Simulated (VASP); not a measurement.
Method: PBEsol GGA with spin-orbit coupling, VASP's PBE PAW potentials (set 64) (plane waves; VASP).

VASP ran on this input.

### KPOINTS
```
Automatic
0
G
 5 5 5
0 0 0
```

### INCAR
```
LNONCOLLINEAR  =  T
LWAVE  =  F
LCHARG  =  F
GGA  =  PS
GGA_COMPAT  =  F
EDIFF  =  1E-6
SYSTEM  =  Lu3TlC
ISIF  =  2   ! forces and stress, cell fixed
ENCUT  =  400
NELM  =  100
LASPH  =  T   ! aspherical one-centre terms
SIGMA  =  0.136
LMAXMIX  =  6   ! l cut-off of mixed one-centre charges
ISMEAR  =  0   ! Gaussian
LSORBIT  =  T
LORBIT  =  11
PREC  =  Accurate
LREAL  =  F
MAGMOM  =  0.0 0.0 0.0 0.0 0.0 0.0 0.0 0.0 0.0 0.0 0.0 0.0 0.0 0.0 0.0
ALGO  =  Normal
```

POSCAR:
```
Lu3TlC
1
    4.7460700000     0.0000000000     0.0000000000
    0.0000000000     4.7460700000     0.0000000000
    0.0000000000     0.0000000000     4.7460700000
Lu Tl C
3 1 1
Direct
  0.5000000000   0.0000000000   0.5000000000
  0.0000000000   0.5000000000   0.5000000000
  0.5000000000   0.5000000000   0.0000000000
  0.0000000000   0.0000000000   0.0000000000
  0.5000000000   0.5000000000   0.5000000000
```

POTCAR, in this order: Lu_3 Tl_d C (PBE.64 set). Program: vasp_ncl.

At this cut-off the stress carries a Pulay error, which pulls relaxed volumes low.

Question: Predict the energy per atom (σ→0), pressure, band gap (on the k-mesh).

Answer: 
energy per atom (σ→0): -602.0 kJ/mol of atoms
band gap (on the k-mesh): none (metal, semimetal or under 0.01 eV)
pressure: -2.21 GPa

File OSZICAR:
```
...
DAV:  10    -0.312001242035E+02    0.48212E-03   -0.58736E-02  1872   0.136E+00    0.366E-01
DAV:  11    -0.311979648625E+02    0.21593E-02   -0.15991E-02  1760   0.106E+00    0.106E-01
DAV:  12    -0.311981281250E+02   -0.16326E-03   -0.16793E-03  1784   0.570E-01    0.325E-02
DAV:  13    -0.311981257017E+02    0.24232E-05   -0.12266E-04  1808   0.136E-01    0.167E-02
DAV:  14    -0.311981290530E+02   -0.33513E-05   -0.25630E-05  1480   0.579E-02    0.170E-02
DAV:  15    -0.311981248281E+02    0.42250E-05   -0.82513E-06  1280   0.322E-02    0.748E-03
DAV:  16    -0.311981242422E+02    0.58589E-06   -0.38964E-06  1128   0.266E-02
   1 F= -.31198124E+02 E0= -.31194229E+02  d E =-.779132E-02  mag=     0.0000    -0.0000    -0.0000
```

The structure comes from a computed database's Lu3TlC entry (Pm-3m); how it stands against other phases isn't given here. The cell was not relaxed at this level. The run is one of a series of settings (GGA_COMPAT = .FALSE., LNONCOLLINEAR = .TRUE., LSORBIT = .TRUE., MAGMOM = 0.0 0.0 0.0 0.0 0.0 0.0 0.0 0.0 0.0 0.0 0.0 0.0 0.0 0.0 0.0, program vasp_ncl against the base run), some of them coarse on purpose.
